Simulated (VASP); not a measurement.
OSZICAR of a VASP run on CoPt (L1_0):

File OSZICAR:
```
       N       E                     dE             d eps       ncg     rms          rms(c)
DAV:   1     0.954981169525E+02    0.95498E+02   -0.75412E+03    56   0.123E+03
DAV:   2    -0.150316189916E+02   -0.11053E+03   -0.10210E+03    62   0.259E+02
DAV:   3    -0.179078769749E+02   -0.28763E+01   -0.28190E+01    68   0.567E+01
DAV:   4    -0.179483800953E+02   -0.40503E-01   -0.40497E-01    62   0.547E+00
DAV:   5    -0.179494630750E+02   -0.10830E-02   -0.10830E-02    68   0.105E+00    0.275E+01
DAV:   6    -0.195730919738E+02   -0.16236E+01   -0.50834E+00    56   0.868E+01    0.247E+01
DAV:   7    -0.183806742532E+02    0.11924E+01   -0.45329E+00    56   0.837E+01    0.150E+01
DAV:   8    -0.181005558308E+02    0.28012E+00   -0.35334E-01    70   0.187E+01    0.574E+00
DAV:   9    -0.181782027197E+02   -0.77647E-01   -0.71795E-02    76   0.471E+00    0.942E-01
DAV:  10    -0.181834490938E+02   -0.52464E-02   -0.52296E-03    76   0.182E+00    0.536E-01
DAV:  11    -0.181838647885E+02   -0.41569E-03   -0.70064E-04    56   0.596E-01    0.306E-01
DAV:  12    -0.181836781484E+02    0.18664E-03   -0.29769E-04    56   0.468E-01    0.204E-01
DAV:  13    -0.181838530012E+02   -0.17485E-03   -0.13211E-04    82   0.398E-01    0.116E-01
DAV:  14    -0.181838705298E+02   -0.17529E-04   -0.27199E-05    62   0.100E-01    0.425E-02
DAV:  15    -0.181838775686E+02   -0.70389E-05   -0.65296E-06    56   0.459E-02    0.148E-02
DAV:  16    -0.181838778758E+02   -0.30717E-06   -0.76328E-07    34   0.210E-02
   1 F= -.18183878E+02 E0= -.18185040E+02  d E =0.348525E-02  mag=     3.0073
```

Which electronic solver shows in the log?

It is blocked Davidson (ALGO = Normal, or the opening steps of other solvers). The INCAR had ALGO = Normal.

How was spin treated?

Collinear spin (ISPIN = 2): the summary line carries one mag value, 3.01 μB in the cell.

Can the final energy be trusted as converged?

Only in the electronic loop, which met its threshold. The energy is not converged in k-points, since the Γ point alone is far too coarse for a metal. The run had EDIFF = 1E-6, NELM = 100 (PBE GGA, plane waves, VASP's PBE PAW potentials (set 64)).

The compound is CoPt in the L1_0 structure. The cell was not relaxed at this level. The k-mesh is coarse (spacing up to 2.34 per Å, 2π included), so the energy and the moment are not those of the bulk metal. The run is one of a series of settings (KPOINTS 1×1×1 Γ-centred mesh against the base run), some of them coarse on purpose.
